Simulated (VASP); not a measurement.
A VASP calculation is set up with these files.

File KPOINTS:
```
Automatic mesh
0
Gamma
8 8 8
0 0 0
```

**POSCAR**
```
MgO
1
    0.0000000000     2.1471000000     2.1471000000
    2.1471000000     0.0000000000     2.1471000000
    2.1471000000     2.1471000000     0.0000000000
Mg O
1 1
Direct
  0.0000000000   0.0000000000   0.0000000000
  0.5000000000   0.5000000000   0.5000000000
```

### INCAR
```
SYSTEM = MgO
PREC = Accurate
ENCUT = 520
EDIFF = 1E-6
NELM = 100
ALGO = Normal
LREAL = .FALSE.
LASPH = .TRUE.
ISMEAR = 0
SIGMA = 0.05
LWAVE = .FALSE.
LCHARG = .FALSE.
ISIF = 2
METAGGA = R2SCAN
LEPSILON = .TRUE.
```

POTCAR, in this order: Mg O (PBE.64 set). Program: vasp_std.

Task: Read the input: which fault does this run have?
A) a metal was run with a tiny SIGMA on a coarse mesh
B) a line-mode KPOINTS file was used for a self-consistent run
C) IBRION is misspelt, so VASP ignores the line and takes its default
D) LEPSILON was set with a meta-GGA

Result: D, LEPSILON was set with a meta-GGA. VASP stops with an error: You have switched on METAGGA and linear-response routines. This combination is currently not supported. If you have selected LEPSILON=.TRUE., you can try using LCALCEPS=.TRUE. instead. In all other cases, VASP will stop. SOOO sorry... ----> I REFUSE TO CONTINUE WITH THIS SICK JOB ... BYE!!! <----

To mend it, use a GGA with LEPSILON, or finite fields (LCALCEPS) with the meta-GGA. The plain static run on this cell (PBE GGA, plane waves, VASP's PBE PAW potentials (set 64)) converges, and its OSZICAR ends with
```
   1 F= -.11902734E+02 E0= -.11902734E+02  d E =-.971588E-21
```

The compound is MgO in the rock salt structure. The cell was not relaxed at this level.
